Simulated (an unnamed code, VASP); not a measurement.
Two plane-wave programs on TaI

```
CELL_PARAMETERS angstrom
0.00000 3.08514 3.08514
3.08514 0.00000 3.08514
3.08514 3.08514 0.00000
ATOMIC_POSITIONS crystal
Ta 0.00000 0.00000 0.00000
I 0.50000 0.50000 0.50000
```

The cell was built by a generator and needn't be a form met in nature.

Alike in both runs: task single point; functional r2SCAN; k mesh 5 × 5 × 5; occupations fermi-dirac, width 0.0777 eV; no spin polarisation.

```csv
,VASP,unnamed code
version,VASP 6.6.1,unnamed code
potentials or method,"VASP PAW PBE potentials, release 64 (Ta_pv, I)",PAW plane waves
plane-wave cutoff (eV),520,500
valence electrons in the cell,18,30
```

```tsv
	VASP	unnamed code	unnamed code less VASP
gap on the k mesh at the Fermi level (eV)	none	none	-
pressure (GPa)	-10.8	-10.8	-0.05
```

A gap of «none» marks a metal or a gap that the smearing closes. The two sets of potentials don't hold the same shells in valence.

Caveats: the PAW data sets were made with another functional, which shifts forces and pressure a little (VASP). The runs have no spin-orbit coupling, so splittings on I, Ta are missing.

Cost of the runs:

|  | VASP | unnamed code |
| --- | --- | --- |
| wall time | not given | 3.5 s |
| run on | 1 core | 1 thread |
| processor | Intel Xeon 6975P-C (Granite Rapids) | Arm Neoverse V1 |
| launch command | `mpirun -np 1 vasp_std > vasp.out` | `dft run input.yaml --threads 1 --pin off --max-ram 2560MiB --backend cpu --events-out ev --progress --plain --runs-dir out` |

Each time is that of a single run on a shared host, so it is rough. A run may also have computed things that aren't shown. The unnamed code was a development build. These times show the scale of the cost.
